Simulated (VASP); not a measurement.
**Cu5C2: single point with LDA**

Cu5C2, a slab with vacuum:

```
Cu C
1.0
     2.55600    0.00000    0.00000
    -1.27800    2.21356    0.00000
     0.00000    0.00000   23.54800
Cu C
5 2
Direct
  0.00000 0.00000 0.27603
  0.33333 0.66667 0.36466
  0.66667 0.33333 0.45329
  0.00000 0.00000 0.54191
  0.33333 0.66667 0.63054
  0.33333 0.66667 0.72397
  0.66667 0.33333 0.72397
```

The cell was built by a generator and needn't be a form met in nature.

```json
{
  "Program": "VASP 6.6.1",
  "Task": "single point",
  "Functional": "LDA",
  "Potentials or basis": "VASP PAW LDA potentials, release 64 (Cu, C)",
  "Cutoff": "520 eV",
  "k mesh": "12 × 12 × 1",
  "Occupations": "fermi-dirac, width 0.05 eV",
  "Spin": "no spin polarisation"
}
```

| Property | Result |
| --- | --- |
| Largest force | 0.655 eV/Å |
| Band gap on the k mesh | none (metal or under the smearing width) |

Forces on the atoms (eV/Å):
```
Cu   0.000  0.000  0.449
Cu   0.000  0.000  0.004
Cu   0.000  0.000 -0.008
Cu   0.000  0.000  0.167
Cu   0.000  0.000 -0.655
C    0.000  0.000 -0.029
C    0.000  0.000  0.071
```

Levels at points of the mesh, in eV from the Fermi level:
```
           k point  band 29  band 30  band 31  band 32  band 33  band 34  band 35  band 36
(0.00, 0.00, 0.00)    -2.05    -1.79    -1.79    -1.62    -1.62    -0.61     1.52     3.93
(0.50, 0.00, 0.00)    -1.36    -0.75     0.06     0.75     1.22     1.54     2.25     4.17
```

Run time: 3.9 min on 1 thread of Intel(R) Xeon(R) Platinum 8488C (Sapphire Rapids) (shared host), peak memory 0.25 GiB.
